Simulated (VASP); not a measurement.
OSZICAR of a VASP run on BaF2 (fluorite):

### OSZICAR
```
       N       E                     dE             d eps       ncg     rms          rms(c)
DAV:   1     0.159126678088E+03    0.15913E+03   -0.13343E+04   512   0.140E+03
DAV:   2    -0.128842432351E+02   -0.17201E+03   -0.16632E+03   664   0.290E+02
DAV:   3    -0.190542850946E+02   -0.61700E+01   -0.61617E+01   720   0.646E+01
DAV:   4    -0.191513937752E+02   -0.97109E-01   -0.97097E-01   616   0.678E+00
DAV:   5    -0.191544976586E+02   -0.31039E-02   -0.31038E-02   760   0.858E-01    0.809E+00
DAV:   6    -0.176469868381E+02    0.15075E+01   -0.82911E+00   512   0.227E+01    0.448E+00
DAV:   7    -0.176254786097E+02    0.21508E-01   -0.30568E-01   648   0.506E+00    0.225E+00
DAV:   8    -0.176310634330E+02   -0.55848E-02   -0.46948E-02   624   0.260E+00    0.274E-01
DAV:   9    -0.176388696931E+02   -0.78063E-02   -0.14269E-02   592   0.813E-01    0.153E-01
DAV:  10    -0.176416544909E+02   -0.27848E-02   -0.51614E-03   520   0.459E-01    0.401E-02
DAV:  11    -0.176416434900E+02    0.11001E-04   -0.24128E-04   688   0.122E-01    0.177E-02
DAV:  12    -0.176416801679E+02   -0.36678E-04   -0.86485E-05   512   0.627E-02    0.366E-03
DAV:  13    -0.176416803542E+02   -0.18626E-06   -0.89953E-07   584   0.727E-03
   1 F= -.17641680E+02 E0= -.17641680E+02  d E =-.176417E+02
```

**Question.** Which electronic solver shows in the log?

**Answer.** It is blocked Davidson (ALGO = Normal, or the opening steps of other solvers). The INCAR had ALGO = Normal.

**Question.** Can the final energy be trusted as converged?

**Answer.** The calculation finished and met its thresholds. It stopped with EDIFF = 1E-6, NELM = 100, NSW = 60 and EDIFFG = -0.02 after 1 ionic step (PBEsol GGA, plane waves, VASP's PBE PAW potentials (set 64)).

The compound is BaF2 in the fluorite structure. It was relaxed first. The start is the result of an earlier pass.
